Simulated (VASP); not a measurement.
# Initial- and final-state core-level shifts of Zn2Rh3

Wanted: the chemical shifts that photoemission would resolve in Zn2Rh3.

Calculated with VASP 6.6.1; PBEsol; plane waves and PAW (Zn, Rh_pv), in the first sound run; inputs show where later runs differ.

**1. Starting point**

The cell holds 20 atoms: 8 Zn and 12 Rh. Cell: a = 5.416 Å, b = 5.416 Å, c = 22.845 Å, α = 90.0°, β = 90.0°, γ = 60.0°. It derives from Rh. Overlayer: added Zn, how one layer, both faces. Regions: layer 1, 4 atoms (4 Zn); layer 2, 4 atoms (4 Rh); layer 3, 4 atoms (4 Rh); other layers, 8 atoms (4 Rh and 4 Zn). Vacuum lies along c.

**2. Relaxation**

The free atoms are relaxed first inside the given cell, which is kept (ISIF = 0), since local probes depend on the positions.

The input, INCAR:

```
SYSTEM = Zn2Rh3
PREC = Normal
ENCUT = 330
EDIFF = 1E-05
NELM = 100
ISMEAR = 0
SIGMA = 0.1
LREAL = Auto
ALGO = Fast
GGA = PS
NBANDS = 171
LASPH = .TRUE.
LWAVE = .FALSE.
LCHARG = .FALSE.
KPAR = 2
NCORE = 4
IBRION = 2
NSW = 50
ISIF = 0
EDIFFG = -0.05
```

The input, POSCAR:

```
Zn2Rh3
1.0
    5.4164379439      0.0000000000      0.0000000000
    2.7082189719      4.6907728574      0.0000000000
    0.0000000000      0.0000000000     22.8450061240
Zn Rh
8 12
Selective dynamics
Direct
    0.0000000000      0.0000000000      0.6935873000  T T T
    0.5000000000      0.0000000000      0.6935873000  T T T
    0.0000000000      0.5000000000      0.6935873000  T T T
    0.5000000000      0.5000000000      0.6935873000  T T T
    0.8333333330      0.3333333330      0.3064127000  T T T
    0.3333333330      0.3333333330      0.3064127000  T T T
    0.8333333330      0.8333333330      0.3064127000  T T T
    0.3333333330      0.8333333330      0.3064127000  T T T
    0.8333333330      0.3333333330      0.5967936500  T T T
    0.3333333330      0.3333333330      0.5967936500  T T T
    0.8333333330      0.8333333330      0.5967936500  T T T
    0.3333333330      0.8333333330      0.5967936500  T T T
    0.1666666670      0.1666666670      0.5000000000  F F F
    0.6666666670      0.1666666670      0.5000000000  F F F
    0.1666666670      0.6666666670      0.5000000000  F F F
    0.6666666670      0.6666666670      0.5000000000  F F F
    0.0000000000      0.0000000000      0.4032063500  T T T
    0.5000000000      0.0000000000      0.4032063500  T T T
    0.0000000000      0.5000000000      0.4032063500  T T T
    0.5000000000      0.5000000000      0.4032063500  T T T
```

The input, KPOINTS:

```
Automatic mesh
0
Gamma
4 4 1
0 0 0
```

The projector-augmented-wave data sets are Zn and Rh_pv (PBE family, release 64).

Started as:

```bash
mpirun -np 8 vasp_std
```

The runs that follow: initial state; core hole, atom Zn4, shell 2p; core hole, atom Zn3, shell 2p; core hole, atom Rh9, shell 3d; core hole, atom Rh13, shell 3d; summary. Settings of the main run: atom Zn4, PAW datasets (Zn, Zn, Rh_pv), PAW release PBE 64, 4×4×1 k-mesh, ENCUT 330 eV, ISMEAR 0, SIGMA 0.1 eV.

What does the calculation give for the rh13 3d (layer 3), from Rh9?

Against Rh9, Rh13 is shifted by +0.33 eV in the initial state and by +0.23 eV with the hole (energies extrapolated to zero smearing). Zn3 has the level of the reference atom in both states, as equivalent sites do. Only these atoms were given a hole, so other sites aren't ranked.

```
Rh13 3d (layer 3), from Rh9 : initial state +0.33 eV, final state +0.23 eV
```

The difference of the two pictures holds the screening of the hole, but also the cell's limits: holes repeat 5.4 Å apart, and the electron from the core stays in the cell. Cell size, mesh and smearing weren't varied between the hole runs, and no dipole correction was applied to the slab. The other core electrons are frozen, spin-orbit splitting and multiplets are absent, and only shifts between atoms of one element are meaningful. Not tabulated here, as repeats of values shown or as unfit to read for their mesh, reference level or band range: core levels (core hole).

Wall times in the study that this comes from, which may hold more runs than are used here (VASP, PBEsol, Zn2Rh3, 20 atoms, k-mesh 4×4×1, cutoff 330 eV), all on 8 MPI ranks of Intel Xeon Platinum 8375C at 2.90GHz (Ice Lake), shared host:

| run | runs | wall time |
| --- | --- | --- |
| relaxation of atoms | 1 | 3.5 min |
| SCF | 1 | 79 s |
| SCF, with a core hole | 4 | 81 s to 1.7 min each |

[Lines on the potential files, build, host, timing and source positions are cut from VASP's logs without a mark.]

[Logs are printed without paths, hosts, clocks, repeated set-up lines and the standing remarks that a program may print on its own settings, such as how far it seeks lower states.]

[Hosts, paths, dates, database ids (printed as entryN), source tags and the programs' standing remarks are cut or masked in the printed files.]
